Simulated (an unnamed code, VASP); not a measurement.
## One calculation of Hf2CO2, two programs

```
Hf C O
1.0
     3.26040    0.00000    0.00000
    -1.63020    2.82359    0.00000
     0.00000    0.00000   34.00000
Hf C O
2 1 2
Cartesian
  0.0000 1.8824 18.3761
  1.6302 0.9412 15.6239
  0.0000 0.0000 17.0000
  1.6302 0.9412 19.3147
  0.0000 1.8824 14.6853
```

The cell was built by a generator and needn't be a form met in nature.

Alike in both runs: functional PBE; dispersion D3(BJ); k mesh 9 × 9 × 1; occupations gaussian, width 0.02 eV; no spin polarisation.

The unnamed code relaxed the structure, and its values are those at the end. VASP's run is a single point on that final structure, the one shown.

|  | VASP | unnamed code |
| --- | --- | --- |
| version | VASP 6.6.1 | unnamed code |
| potentials or method | VASP PAW PBE potentials, release 64 (Hf_pv, C, O) | scalar-relativistic, plane waves, PAW |
| plane-wave cutoff (eV) | 520 | 420 |
| valence electrons in the cell | 36 | 68 |

|  | VASP | unnamed code | unnamed code less VASP |
| --- | --- | --- | --- |
| gap on the k mesh at the Fermi level (eV) | 1.03 | 1.00 | -0.033 |
| least direct gap on the mesh (eV) | 2.17 | 2.15 | -0.010 |
| rms of the force components (eV/Å) | 0.071 | 0.000 | -0.0709 |

The functional is the same, so the differences come from potentials, cutoffs and numerics. The two sets of potentials don't hold the same shells in valence. The unnamed code warned: «xc_potential_rough_in_thin_density».

Caveats: spin-orbit coupling is left out, which moves the levels of the heavy elements. As with any semilocal functional, this PBE gap is likely too small.

Run times:

|  | unnamed code | VASP |
| --- | --- | --- |
| wall time | 20 s | not given |
| run on | 1 thread | 1 core |
| processor | not recorded | Intel Xeon Platinum 8375C (Ice Lake) |
| launch command | `dft run input.yaml --threads 1 --pin off --max-ram 3072MiB --backend cpu --events-out ev --progress --plain --runs-dir out` | `mpirun -np 1 vasp_std > vasp.out` |

Each run was timed once on a shared host, so it is rough. The unnamed code's time covers its whole relaxation, of 2 steps. The unnamed code was a development build. These times show the scale of the cost.
